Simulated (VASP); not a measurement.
Output of a VASP run:

**OSZICAR**
```
       N       E                     dE             d eps       ncg     rms          rms(c)
DAV:   1     0.172277094095E+03    0.17228E+03   -0.12606E+04  2152   0.109E+03
DAV:   2    -0.372006986698E+01   -0.17600E+03   -0.16873E+03  2044   0.288E+02
DAV:   3    -0.163891433082E+02   -0.12669E+02   -0.12549E+02  2054   0.805E+01
DAV:   4    -0.165958858152E+02   -0.20674E+00   -0.20645E+00  2070   0.111E+01
DAV:   5    -0.165988248435E+02   -0.29390E-02   -0.29387E-02  2071   0.144E+00    0.116E+01
DAV:   6    -0.158182127678E+02    0.78061E+00   -0.61530E+00  2114   0.267E+01    0.981E+00
DAV:   7    -0.158382493170E+02   -0.20037E-01   -0.49928E-01  1950   0.827E+00    0.579E+00
DAV:   8    -0.158319570906E+02    0.62922E-02   -0.46915E-02  2122   0.224E+00    0.264E+00
DAV:   9    -0.158267932681E+02    0.51638E-02   -0.13902E-02  2114   0.133E+00    0.293E-01
DAV:  10    -0.158272868254E+02   -0.49356E-03   -0.12258E-03  1977   0.232E-01    0.123E-01
DAV:  11    -0.158272679122E+02    0.18913E-04   -0.85469E-05  2017   0.686E-02    0.669E-02
DAV:  12    -0.158272570033E+02    0.10909E-04   -0.11047E-04  1920   0.606E-02    0.256E-02
DAV:  13    -0.158272581275E+02   -0.11242E-05   -0.10231E-05  1980   0.299E-02    0.131E-02
DAV:  14    -0.158272578545E+02    0.27296E-06   -0.16102E-06  1246   0.633E-03
   1 F= -.15827258E+02 E0= -.15827258E+02  d E =-.158273E+02  mag=     5.0000
       N       E                     dE             d eps       ncg     rms          rms(c)
DAV:   1    -0.158320738616E+02   -0.48157E-02   -0.97240E-02  1977   0.368E+00    0.627E-01
DAV:   2    -0.158278546222E+02    0.42192E-02   -0.20080E-02  1971   0.196E+00    0.595E-01
DAV:   3    -0.158276774651E+02    0.17716E-03   -0.78522E-04  1931   0.288E-01    0.129E-01
DAV:   4    -0.158274850313E+02    0.19243E-03   -0.60502E-04  1987   0.156E-01    0.714E-02
DAV:   5    -0.158274500015E+02    0.35030E-04   -0.90808E-05  1953   0.113E-01    0.429E-02
DAV:   6    -0.158274434314E+02    0.65701E-05   -0.93597E-06  1896   0.260E-02    0.181E-02
DAV:   7    -0.158274431419E+02    0.28946E-06   -0.18011E-06  1518   0.153E-02
   2 F= -.15827443E+02 E0= -.15827443E+02  d E =-.185287E-03  mag=     5.0000
```

### OUTCAR
```
------------------------ aborting loop because EDIFF is reached ----------------------------------------
  FORCE on cell =-STRESS in cart. coord.  units (eV):
  Direction    XX          YY          ZZ          XY          YZ          ZX
  --------------------------------------------------------------------------------------
  Total        0.0074163      0.0074163     -0.0580554      0.0000000      0.0000000      0.0000000
  in kB        0.1637656      0.1637656     -1.2819617      0.0000000      0.0000000      0.0000000
  external PRESSURE =      -0.3181435 kB  Pullay stress =       0.0000000 kB
  volume of cell :       72.56
      direct lattice vectors                 reciprocal lattice vectors
     3.726716179  0.000000000 -0.000000000     0.268332750  0.154921988  0.000000000
    -1.863358089  3.227430822  0.000000000    -0.000000000  0.309843977  0.000000000
     0.000000000 -0.000000000  6.032461481     0.000000000 -0.000000000  0.165769811
 POSITION                                       TOTAL-FORCE (eV/Angst)
 -----------------------------------------------------------------------------------
      0.00000      0.00000     -0.00000         0.000000      0.000000      0.000000
     -0.00000      2.15162      1.49309        -0.000000      0.000000     -0.016855
      1.86336      1.07581      4.53937         0.000000     -0.000000      0.016855
 -----------------------------------------------------------------------------------
    total drift:                               -0.000000      0.000000      0.000000
  FREE ENERGIE OF THE ION-ELECTRON SYSTEM (eV)
  ---------------------------------------------------
  free  energy   TOTEN  =       -15.8274431419 eV

  energy  without entropy=      -15.8274431419  energy(sigma->0) =      -15.82744314

 total charge

# of ion       s       p       d       tot
------------------------------------------
    1        0.223   6.178   4.966  11.368
    2        1.615   3.240   0.026   4.881
    3        1.615   3.240   0.026   4.881
--------------------------------------------------
tot          3.454  12.658   5.017  21.129

 magnetization (x)

# of ion       s       p       d       tot
------------------------------------------
    1        0.029   0.023   4.276   4.328
    2        0.009   0.117   0.010   0.136
    3        0.009   0.117   0.010   0.136
--------------------------------------------------
tot          0.047   0.258   4.296   4.601

 reached required accuracy - stopping structural energy minimisation
```
(Selected blocks of OUTCAR.)

File POSCAR:
```
MnBr2
1
    3.7200240865    -0.0000000000     0.0000000000
   -1.8600120432     3.2216353009    -0.0000000000
    0.0000000000     0.0000000000     6.0304939505
Mn Br
1 2
Direct
  0.0000000000   1.0000000000   0.0000000000
  0.3333330000   0.6666670000   0.2474426393
  0.6666670000   0.3333330000   0.7525573607
```

Question: Reconstruct the remaining input files.

Answer: Several could match; the one computed here: the input of the run itself, LDA (Ceperley-Alder, Perdew-Zunger), plane waves, VASP's LDA PAW potentials (set 64).

INCAR:
```
# general
SYSTEM   =  MnBr2
PREC     =  Accurate
ENCUT    =  400
LREAL    =  .FALSE.
LASPH    =  .TRUE.

# electronic loop
EDIFF    =  1E-6
NELM     =  100
ALGO     =  Normal   # blocked Davidson
LMAXMIX  =  4   # l cut-off of mixed one-centre charges

# smearing
ISMEAR   =  0   # Gaussian
SIGMA    =  0.05   # width (eV)

# spin
ISPIN    =  2   # spin-polarised

# ions
IBRION   =  2   # conjugate gradients
NSW      =  60
ISIF     =  3   # ions, shape and volume
EDIFFG   =  -0.02

# output
LWAVE    =  .FALSE.
LCHARG   =  .FALSE.
LORBIT   =  10
```

**KPOINTS**
```
Automatic mesh
0
Gamma
  6 6 4
0 0 0
```

POTCAR, in this order: Mn_pv Br (LDA.64 set). Program: vasp_std. The INCAR's line for the spin-polarised start is left out here.

The run has a spin-polarised start. Other spin orders were not tried in this run.

The structure comes from a computed database's MnBr2 entry (P-3m1); how it stands against other phases isn't given here. This run relaxes it. Symmetry was kept, so distortions that lower it aren't found. The start is the result of an earlier pass.
